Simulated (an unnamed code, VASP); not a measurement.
# SnTeS in two plane-wave programs, part 2 of 3

Wanted: the spread between two codes on one cell, functional and k mesh. The cell is taken from a series of runs on this material, whose earlier steps may have relaxed, scaled, displaced or heated it; both programs get it as it stands.

VASP 6.6.1 and the unnamed code.

So far: The structure; the unnamed code: zone-centre phonons, PBE, pair 1.

## Step 3: VASP: zone-centre phonons, PBE, pair 1

Level of this step: PBE; plane waves and PAW (Sn_d, S, Te) (VASP).

The same cell, functional, mesh and smearing now go to VASP, with its own data sets.

Lines of VASP's logs that name or quote its potential files are left out.

Contents of INCAR:

```
SYSTEM = SnTeS
PREC = Accurate
ENCUT = 500
EDIFF = 1E-08
NELM = 120
ISMEAR = 1
SIGMA = 0.2
LREAL = .FALSE.
ALGO = Normal
GGA = PE
NBANDS = 19
LORBIT = 11
LWAVE = .FALSE.
LCHARG = .FALSE.
ISIF = 2
IBRION = 8
LASPH = .TRUE.
GGA_COMPAT = .FALSE.
NELMDL = -8
KPAR = 2
```

Contents of POSCAR:

```
SnTeS
1.0
    3.8950912418      0.0000000000      0.0000000000
   -1.9475456209      3.4069804451      0.0000000000
    0.0000000000      0.0000000000     30.0000000000
Sn S Te
1 1 1
Direct
    0.9992231559      0.9984463118      0.3373931302
    0.3330203632      0.6660407265      0.3846115109
    0.6677564808      0.3355129617      0.2746620255
```

Contents of KPOINTS:

```
Automatic mesh
0
Gamma
12 12 1
0 0 0
```

Potentials, in the order of the species: Sn_d, S and Te (PBE family, release 64).

Command:

```console
$ mpirun -np 2 vasp_std
```

Numbers of over 12 decimals in the logs are rounded to 6 here.

Log:

```text
[banner, memory and clock lines left out]
running    2 mpi-ranks, on    1 nodes
 distrk:  each k-point on    1 cores,    2 groups
 distr:  one band on    1 cores,    1 groups

 POSCAR found type information on POSCAR SnS Te
 POSCAR found :  3 types and       3 ions
 LDA part: xc-table for (Slater+PW92), standard interpolation
 POSCAR, INCAR and KPOINTS ok, starting setup
 FFT: planning ... GRIDC
 FFT: planning ... GRID_SOFT
 FFT: planning ... GRID
 WAVECAR not read
 entering main loop
       N       E                     dE             d eps       ncg     rms          rms(c)
DAV:   1     0.169497498197E+03    0.16950E+03   -0.10092E+04  1970   0.977E+02
DAV:   2     0.834141915668E+01   -0.16116E+03   -0.15739E+03  2186   0.212E+02
DAV:   3    -0.112214061615E+02   -0.19563E+02   -0.19436E+02  2098   0.848E+01
DAV:   4    -0.118563224617E+02   -0.63492E+00   -0.63331E+00  2364   0.182E+01
DAV:   5    -0.118713714413E+02   -0.15049E-01   -0.15047E-01  2475   0.258E+00
DAV:   6    -0.118715156742E+02   -0.14423E-03   -0.14423E-03  2371   0.238E-01
DAV:   7    -0.118715219415E+02   -0.62673E-05   -0.62672E-05  2503   0.434E-02
DAV:   8    -0.118715220359E+02   -0.94447E-07   -0.94355E-07  2387   0.552E-03    0.715E+00
DAV:   9    -0.115458675483E+02    0.32565E+00   -0.13721E+00  2143   0.816E+00    0.472E+00
DAV:  10    -0.115492656730E+02   -0.33981E-02   -0.61575E-01  1816   0.418E+00    0.172E+00
DAV:  11    -0.115338895636E+02    0.15376E-01   -0.18581E-01  1958   0.204E+00    0.437E-01
DAV:  12    -0.115324311482E+02    0.14584E-02   -0.10012E-02  2014   0.781E-01    0.350E-01
DAV:  13    -0.115324192161E+02    0.11932E-04   -0.35796E-03  2131   0.274E-01    0.198E-01
DAV:  14    -0.115323370477E+02    0.82168E-04   -0.20059E-03  2131   0.228E-01    0.969E-02
[...]
DAV:  27    -0.115325088371E+02   -0.88652E-06   -0.35461E-08  1880   0.808E-04    0.172E-03
DAV:  28    -0.115325093084E+02   -0.47134E-06   -0.70616E-09  1795   0.354E-04    0.528E-04
DAV:  29    -0.115325096567E+02   -0.34832E-06   -0.23434E-09  1766   0.213E-04    0.151E-04
DAV:  30    -0.115325098575E+02   -0.20078E-06   -0.89479E-10  1614   0.118E-04    0.156E-04
DAV:  31    -0.115325099980E+02   -0.14046E-06   -0.84987E-10  1610   0.115E-04    0.105E-04
DAV:  32    -0.115325100377E+02   -0.39765E-07    0.17759E-10  1810   0.582E-05    0.661E-05
DAV:  33    -0.115325100646E+02   -0.26888E-07    0.19458E-10  1595   0.441E-05    0.888E-06
DAV:  34    -0.115325100695E+02   -0.48612E-08    0.39453E-10  1494   0.194E-05
   1 F= -.11532510E+02 E0= -.11532240E+02  d E =-.810296E-03
 Linear response reoptimize wavefunctions to high precision
DAV:   1    -0.115325100724E+02   -0.28999E-08    0.40082E-10  1658   0.111E-05
DAV:   2    -0.115325100725E+02   -0.78217E-10    0.39556E-10  1178   0.458E-06
 Linear response DOF=           9
 Linear response progress:
  Degree of freedom:   1/  9
       N       E                     dE             d eps       ncg     rms          rms(c)
RMM:   2    -0.214552015393E+00   -0.55120E-02   -0.14843E-02  5112   0.914E-01    0.897E-02
RMM:   3    -0.214457024842E+00    0.94991E-04   -0.12942E-03  5630   0.251E-01    0.487E-02
RMM:   4    -0.214197766715E+00    0.25926E-03   -0.13510E-04  5660   0.822E-02    0.209E-02
RMM:   5    -0.214084307558E+00    0.11346E-03   -0.18350E-05  5647   0.337E-02    0.570E-03
RMM:   6    -0.214089563084E+00   -0.52555E-05   -0.41657E-06  6294   0.128E-02    0.255E-03
RMM:   7    -0.214096897161E+00   -0.73341E-05   -0.15965E-07  6177   0.497E-03    0.588E-04
RMM:   8    -0.214099450900E+00   -0.25537E-05    0.48068E-08  6310   0.211E-03    0.131E-04
RMM:   9    -0.214100329656E+00   -0.87876E-06   -0.59382E-08  6368   0.923E-04    0.427E-05
RMM:  10    -0.214100456667E+00   -0.12701E-06    0.56138E-09  6408   0.434E-04    0.270E-05
[...]
RMM:  18    -0.238400695350E+00    0.26853E-07   -0.23451E-09  3488   0.157E-05    0.164E-06
RMM:  19    -0.238400691890E+00    0.34604E-08    0.44883E-09  3199   0.134E-05    0.640E-07
 first order change of Fermi-energy   0.12978E+01
 force on displaced ion       1 direction 3 :   0.000   0.140 -10.349
 Linear response progress:
  Degree of freedom:   4/  9
       N       E                     dE             d eps       ncg     rms          rms(c)
RMM:   1    -0.103309555263E+00   -0.10331E+00    0.38429E-02  6567   0.180E+00
RMM:   2    -0.102137424327E+00    0.11721E-02   -0.36118E-03  5167   0.347E-01    0.118E-01
RMM:   3    -0.102452319783E+00   -0.31490E-03   -0.29620E-04  5379   0.104E-01    0.549E-02
RMM:   4    -0.102779791873E+00   -0.32747E-03   -0.81051E-05  5573   0.490E-02    0.131E-02
RMM:   5    -0.102829181637E+00   -0.49390E-04   -0.58221E-06  5804   0.149E-02    0.571E-03
RMM:   6    -0.102816910216E+00    0.12271E-04   -0.59139E-07  5828   0.456E-03    0.256E-03
RMM:   7    -0.102829481762E+00   -0.12572E-04   -0.30354E-07  5537   0.197E-03    0.250E-04
RMM:   8    -0.102828930503E+00    0.55126E-06   -0.30424E-07  6203   0.547E-04    0.100E-04
RMM:   9    -0.102828290545E+00    0.63996E-06    0.93285E-07  5962   0.186E-04    0.443E-05
RMM:  10    -0.102828516552E+00   -0.22601E-06   -0.59419E-07  5796   0.959E-05    0.198E-05
RMM:  11    -0.102828732219E+00   -0.21567E-06    0.38276E-09  6145   0.372E-05    0.148E-05
[...]
Linear response progress:
  Degree of freedom:   6/  9
       N       E                     dE             d eps       ncg     rms          rms(c)
RMM:   1    -0.136836394120E+00   -0.13684E+00    0.32654E-02  3814   0.183E+00
RMM:   2    -0.134632806379E+00    0.22036E-02   -0.35749E-03  3112   0.313E-01    0.128E-01
RMM:   3    -0.134420595297E+00    0.21221E-03   -0.32733E-04  3188   0.108E-01    0.656E-02
RMM:   4    -0.134429940913E+00   -0.93456E-05   -0.12249E-04  2991   0.575E-02    0.433E-02
RMM:   5    -0.134427531686E+00    0.24092E-05   -0.32251E-05  3222   0.326E-02    0.143E-02
RMM:   6    -0.134412615028E+00    0.14917E-04   -0.30333E-06  3353   0.111E-02    0.382E-03
RMM:   7    -0.134407226409E+00    0.53886E-05   -0.61173E-07  3195   0.398E-03    0.127E-03
RMM:   8    -0.134410293265E+00   -0.30669E-05   -0.14638E-07  3176   0.182E-03    0.473E-04
RMM:   9    -0.134410578022E+00   -0.28476E-06   -0.40399E-08  3423   0.624E-04    0.180E-04
RMM:  10    -0.134410040428E+00    0.53759E-06   -0.94852E-08  3178   0.405E-04    0.883E-05
RMM:  11    -0.134410287453E+00   -0.24703E-06    0.15416E-07  3456   0.188E-04    0.493E-05
RMM:  12    -0.134410939640E+00   -0.65219E-06   -0.94084E-08  3182   0.279E-04    0.600E-05
RMM:  13    -0.134411051261E+00   -0.11162E-06    0.97855E-08  3450   0.960E-05    0.173E-05
RMM:  14    -0.134411249643E+00   -0.19838E-06   -0.87635E-08  3373   0.129E-04    0.200E-05
RMM:  15    -0.134411348011E+00   -0.98369E-07   -0.11865E-07  3527   0.428E-05    0.602E-06
RMM:  16    -0.134411395664E+00   -0.47653E-07    0.12131E-07  3338   0.284E-05    0.432E-06
RMM:  17    -0.134411388500E+00    0.71643E-08   -0.31190E-08  3125   0.198E-05    0.252E-06
 first order change of Fermi-energy  -0.57941E+00
 force on displaced ion       2 direction 3 :  -0.000   0.101  -7.595
 Linear response progress:
  Degree of freedom:   7/  9
       N       E                     dE             d eps       ncg     rms          rms(c)
RMM:   1    -0.426532283213E-01   -0.42653E-01    0.24043E-02  6329   0.870E-01
RMM:   2    -0.424648894323E-01    0.18834E-03   -0.17713E-03  4978   0.222E-01    0.577E-02
RMM:   3    -0.425796895664E-01   -0.11480E-03   -0.11900E-04  5553   0.664E-02    0.361E-02
RMM:   4    -0.427144361624E-01   -0.13475E-03   -0.20616E-05  5562   0.297E-02    0.760E-03
RMM:   5    -0.427400948852E-01   -0.25659E-04   -0.13838E-06  6068   0.829E-03    0.268E-03
RMM:   6    -0.427386716554E-01    0.14232E-05   -0.21049E-07  5563   0.321E-03    0.377E-04
RMM:   7    -0.427398327682E-01   -0.11611E-05   -0.85954E-08  5943   0.878E-04    0.222E-04
RMM:   8    -0.427403885174E-01   -0.55575E-06    0.10091E-07  5739   0.339E-04    0.336E-05
RMM:   9    -0.427403894845E-01   -0.96713E-09    0.14560E-07  6330   0.986E-05    0.180E-05
RMM:  10    -0.427403622891E-01    0.27195E-07    0.35488E-08  5912   0.328E-05    0.679E-06
RMM:  11    -0.427403655549E-01   -0.32658E-08    0.15731E-09  6077   0.146E-05    0.230E-06
 first order change of Fermi-energy  -0.59808E-04
 force on displaced ion       3 direction 1 :  -1.740   0.002  -0.001
 Linear response progress:
  Degree of freedom:   8/  9
       N       E                     dE             d eps       ncg     rms          rms(c)
RMM:   1    -0.428533659354E-01   -0.42853E-01    0.25155E-02  3680   0.875E-01
RMM:   2    -0.426998484613E-01    0.15352E-03   -0.17623E-03  2913   0.221E-01    0.580E-02
RMM:   3    -0.428118379970E-01   -0.11199E-03   -0.11526E-04  3214   0.657E-02    0.368E-02
RMM:   4    -0.429490875339E-01   -0.13725E-03   -0.21424E-05  3223   0.301E-02    0.753E-03
RMM:   5    -0.429726646771E-01   -0.23577E-04   -0.14251E-06  3508   0.818E-03    0.287E-03
RMM:   6    -0.429723682062E-01    0.29647E-06   -0.13692E-07  3243   0.298E-03    0.663E-04
RMM:   7    -0.429728480267E-01   -0.47982E-06   -0.61335E-08  3409   0.967E-04    0.285E-04
RMM:   8    -0.429734233836E-01   -0.57536E-06    0.20515E-08  3222   0.358E-04    0.125E-04
RMM:   9    -0.429737377911E-01   -0.31441E-06    0.23671E-07  3331   0.188E-04    0.237E-05
RMM:  10    -0.429737030317E-01    0.34759E-07    0.16473E-07  3539   0.540E-05    0.113E-05
RMM:  11    -0.429737151282E-01   -0.12097E-07   -0.65562E-08  3343   0.237E-05    0.310E-06
RMM:  12    -0.429737327177E-01   -0.17589E-07   -0.49278E-09  3701   0.796E-06    0.213E-06
RMM:  13    -0.429737394932E-01   -0.67755E-08    0.18761E-08  3082   0.395E-06    0.717E-07
 first order change of Fermi-energy   0.31147E-01
 force on displaced ion       3 direction 2 :   0.000  -1.885   0.019
 Linear response progress:
  Degree of freedom:   9/  9
       N       E                     dE             d eps       ncg     rms          rms(c)
RMM:   1    -0.769712397672E-01   -0.76971E-01    0.41561E-02  3722   0.101E+00
RMM:   2    -0.765299561331E-01    0.44128E-03   -0.19093E-03  3112   0.218E-01    0.933E-02
RMM:   3    -0.764420066383E-01    0.87949E-04   -0.17384E-04  3064   0.740E-02    0.625E-02
RMM:   4    -0.765565765157E-01   -0.11457E-03   -0.52580E-05  2958   0.384E-02    0.305E-02
RMM:   5    -0.765351000968E-01    0.21476E-04   -0.11633E-05  3214   0.198E-02    0.123E-02
RMM:   6    -0.765325287393E-01    0.25714E-05   -0.11450E-06  3021   0.709E-03    0.763E-03
RMM:   7    -0.765286381278E-01    0.38906E-05   -0.48543E-07  3203   0.420E-03    0.149E-03
RMM:   8    -0.765309523814E-01   -0.23143E-05   -0.50169E-08  3190   0.124E-03    0.532E-04
RMM:   9    -0.765328072984E-01   -0.18549E-05    0.13408E-07  3197   0.655E-04    0.173E-04
RMM:  10    -0.765337382628E-01   -0.93096E-06    0.45027E-08  3384   0.309E-04    0.103E-04
RMM:  11    -0.765344061410E-01   -0.66788E-06   -0.16312E-07  3091   0.327E-04    0.624E-05
RMM:  12    -0.765347591169E-01   -0.35298E-06   -0.13784E-07  3387   0.199E-04    0.294E-05
RMM:  13    -0.765350783821E-01   -0.31927E-06   -0.13255E-07  3298   0.138E-04    0.258E-05
RMM:  14    -0.765351334214E-01   -0.55039E-07   -0.18222E-07  3402   0.523E-05    0.133E-05
RMM:  15    -0.765351874903E-01   -0.54069E-07    0.45216E-08  3321   0.593E-05    0.146E-05
RMM:  16    -0.765351734645E-01    0.14026E-07    0.16024E-08  3411   0.242E-05    0.802E-06
RMM:  17    -0.765351598343E-01    0.13630E-07   -0.16699E-08  3257   0.281E-05    0.356E-06
RMM:  18    -0.765351664782E-01   -0.66439E-08    0.22293E-08  3396   0.991E-06    0.300E-06
 first order change of Fermi-energy  -0.71924E+00
 force on displaced ion       3 direction 3 :  -0.000   0.019  -4.735
 Linear response finished
```

Hardware: 2 MPI ranks of AMD EPYC 9R45 (Zen 5), shared host.

OUTCAR, selected parts (step 3):

```text
ion  position               nearest neighbor table
   1  0.999  0.998  0.337-   2 2.66   2 2.66   2 2.68   3 2.94   3 2.94   3 2.94
   2  0.333  0.666  0.385-   1 2.66   1 2.66   1 2.68
   3  0.668  0.336  0.275-   1 2.94   1 2.94   1 2.94

  LATTYP: Found a base centered orthorhombic cell.
 ALAT       =     3.8950912418
 B/A-ratio  =     1.7493713156
 C/A-ratio  =     7.7020018628

 Subroutine GETGRP returns: Found  2 space group operations
 (whereof  2 operations were pure point group operations)

The static configuration has the point symmetry C_1h.

 Found     43 irreducible k-points:

   k-points           NKPTS =     43   k-points in BZ     NKDIM =     43   number of bands    NBANDS=     19

   dimension x,y,z NGX =    28 NGY =   30 NGZ =  224
   dimension x,y,z NGXF=    56 NGYF=   60 NGZF=  448

   ENCUT  =  500.0 eV  36.75 Ry    6.06 a.u.   7.10  7.15 54.70*2*pi/ulx,y,z

   NELECT =      26.0000    total number of electrons

 k-points in reciprocal lattice and weights: Automatic mesh
   0.00000000  0.00000000  0.00000000       0.007
   0.08333333  0.00000000  0.00000000       0.028
   0.16666667  0.00000000  0.00000000       0.028
   0.25000000  0.00000000  0.00000000       0.028
   0.33333333  0.00000000  0.00000000       0.028
   0.41666667  0.00000000  0.00000000       0.028
   0.50000000  0.00000000  0.00000000       0.014
   0.00000000  0.08333333  0.00000000       0.014
   0.08333333  0.08333333  0.00000000       0.028
[...]
0.16666667  0.41666667  0.00000000       0.014
   0.00000000  0.50000000  0.00000000       0.007

 average (electrostatic) potential at core
       1-110.3773       2 -94.5097       3 -97.0216

  Total       -0.2092905     -0.3182912      0.0026144      0.0000000      0.0006475      0.0000000
  in kB       -0.8422704     -1.2809340      0.0105213      0.0000000      0.0026059      0.0000000
  external PRESSURE =      -0.7042277 kB  Pullay stress =       0.0000000 kB

  energy-cutoff  :      500.00
  volume of cell :      398.11
      direct lattice vectors                 reciprocal lattice vectors
     3.895091242  0.000000000  0.000000000     0.256733395  0.146757520  0.000000000
    -1.947545621  3.406980445  0.000000000     0.000000000  0.293515040  0.000000000
     0.000000000  0.000000000 30.000000000     0.000000000  0.000000000  0.033333333

 POSITION                                       TOTAL-FORCE (eV/Angst)
 -----------------------------------------------------------------------------------
      1.94755      3.40169     10.12179        -0.000000     -0.000413     -0.002082
     -0.00000      2.26919     11.53835         0.000000      0.000596      0.007887
      1.94755      1.14309      8.23986        -0.000000     -0.000183     -0.005805
 -----------------------------------------------------------------------------------
    total drift:                               -0.000023     -0.000013     -0.001074

 Eigenvectors and eigenvalues of the dynamical matrix
 ----------------------------------------------------

   1 f  =    8.456645 THz    53.134666 2PiTHz  282.083304 cm-1    34.973857 meV
             X         Y         Z           dx          dy          dz
      1.947546  3.401687 10.121794     0.000000   -0.008767    0.461853
     -0.000000  2.269188 11.538345     0.000000    0.018206   -0.886726
      1.947546  1.143086  8.239861    -0.000000   -0.000496   -0.000249

   2 f  =    4.678109 THz    29.393425 2PiTHz  156.044916 cm-1    19.347095 meV
             X         Y         Z           dx          dy          dz
      1.947546  3.401687 10.121794    -0.450372    0.000000    0.000000
     -0.000000  2.269188 11.538345     0.892747    0.000000    0.000000
      1.947546  1.143086  8.239861    -0.012956    0.000000    0.000000

   3 f  =    4.517562 THz    28.384677 2PiTHz  150.689636 cm-1    18.683125 meV
             X         Y         Z           dx          dy          dz
      1.947546  3.401687 10.121794     0.000000   -0.439427    0.024837
     -0.000000  2.269188 11.538345    -0.000000    0.895800    0.035701
      1.947546  1.143086  8.239861    -0.000000   -0.027987   -0.042095

   4 f  =    4.093274 THz    25.718802 2PiTHz  136.536938 cm-1    16.928415 meV
             X         Y         Z           dx          dy          dz
      1.947546  3.401687 10.121794     0.000000   -0.020535   -0.600388
     -0.000000  2.269188 11.538345     0.000000    0.053278   -0.311619
      1.947546  1.143086  8.239861    -0.000000   -0.006938    0.734247

   5 f  =    2.582631 THz    16.227152 2PiTHz   86.147314 cm-1    10.680901 meV
             X         Y         Z           dx          dy          dz
      1.947546  3.401687 10.121794     0.000000   -0.618724   -0.004737
     -0.000000  2.269188 11.538345     0.000000   -0.280112   -0.002513
      1.947546  1.143086  8.239861    -0.000000    0.733938    0.005017

   6 f  =    2.478737 THz    15.574361 2PiTHz   82.681754 cm-1    10.251226 meV
             X         Y         Z           dx          dy          dz
      1.947546  3.401687 10.121794     0.608635    0.000000   -0.000000
     -0.000000  2.269188 11.538345     0.296362    0.000000   -0.000000
      1.947546  1.143086  8.239861    -0.736025   -0.000000   -0.000000

   7 f/i=    0.000887 THz     0.005574 2PiTHz    0.029591 cm-1     0.003669 meV
             X         Y         Z           dx          dy          dz
      1.947546  3.401687 10.121794     0.653245   -0.000000    0.000000
     -0.000000  2.269188 11.538345     0.339371   -0.000000    0.000000
      1.947546  1.143086  8.239861     0.676830   -0.000000    0.000000

   8 f/i=    0.004840 THz     0.030410 2PiTHz    0.161444 cm-1     0.020017 meV
             X         Y         Z           dx          dy          dz
      1.947546  3.401687 10.121794     0.000000    0.145741   -0.635905
     -0.000000  2.269188 11.538345     0.000000    0.076001   -0.330992
      1.947546  1.143086  8.239861     0.000000    0.151145   -0.660460

   9 f/i=    0.010461 THz     0.065730 2PiTHz    0.348948 cm-1     0.043264 meV
             X         Y         Z           dx          dy          dz
      1.947546  3.401687 10.121794     0.000000    0.634308    0.145640
     -0.000000  2.269188 11.538345     0.000000    0.331864    0.075987
      1.947546  1.143086  8.239861     0.000000    0.661558    0.151248

 ELASTIC MODULI CONTR FROM IONIC RELAXATION (kBar)
 Direction    XX          YY          ZZ          XY          YZ          ZX
 --------------------------------------------------------------------------------
 XX         -55.2624    -31.2412    -76.8656     -0.0000      9.4028      0.0000
 YY         -31.2412    -56.0480    -76.4072     -0.0000     -7.6333      0.0000
 ZZ         -76.8656    -76.4072   -147.6504     -0.0000      0.8866      0.0000
 XY          -0.0000     -0.0000     -0.0000     -3.8323     -0.0000      1.5319
 YZ           9.4028     -7.6333      0.8866     -0.0000    -23.7550      0.0000
 ZX           0.0000      0.0000      0.0000      1.5319      0.0000    -65.4511
 --------------------------------------------------------------------------------
```

## Step 4: Comparison

Known differences besides the potentials themselves: the unnamed code cuts the interaction across the vacuum, VASP repeats the sheet without a dipole correction; the data sets hold 36 valence electrons in the unnamed code (on its PAW soft_1 files) and 26 in VASP; the cutoff is 420 eV in the unnamed code and 500 eV in VASP. Total energies have different zeros and are not compared.

Both answers:

```csv
quantity,unnamed code,VASP,difference
optical mode 1 (cm⁻¹),82.5,82.7,-0.16 %
optical mode 2 (cm⁻¹),85.8,86.1,-0.38 %
optical mode 3 (cm⁻¹),136.0,136.5,-0.40 %
optical mode 4 (cm⁻¹),152.3,150.7,+1.04 %
optical mode 5 (cm⁻¹),157.8,156.0,+1.12 %
optical mode 6 (cm⁻¹),281.7,282.1,-0.12 %
```

Modes are paired by rising frequency, not by their patterns, so a pair may set unlike modes beside each other; they are those without the splitting of longitudinal modes. Where the cell holds vacuum, a pressure given here is an average over it and none of the material.

[end of part 2 of 3]

[Lines on the potential files, build, host, timing and source positions are cut from VASP's logs without a mark.]

[Logs are printed without paths, hosts, clocks, repeated set-up lines and the standing remarks that a program may print on its own settings, such as how far it seeks lower states.]

[Hosts, paths, dates, database ids (printed as entryN), source tags and the programs' standing remarks are cut or masked in the printed files.]

[VASP runs that did not converge can be left out without a line of their own.]
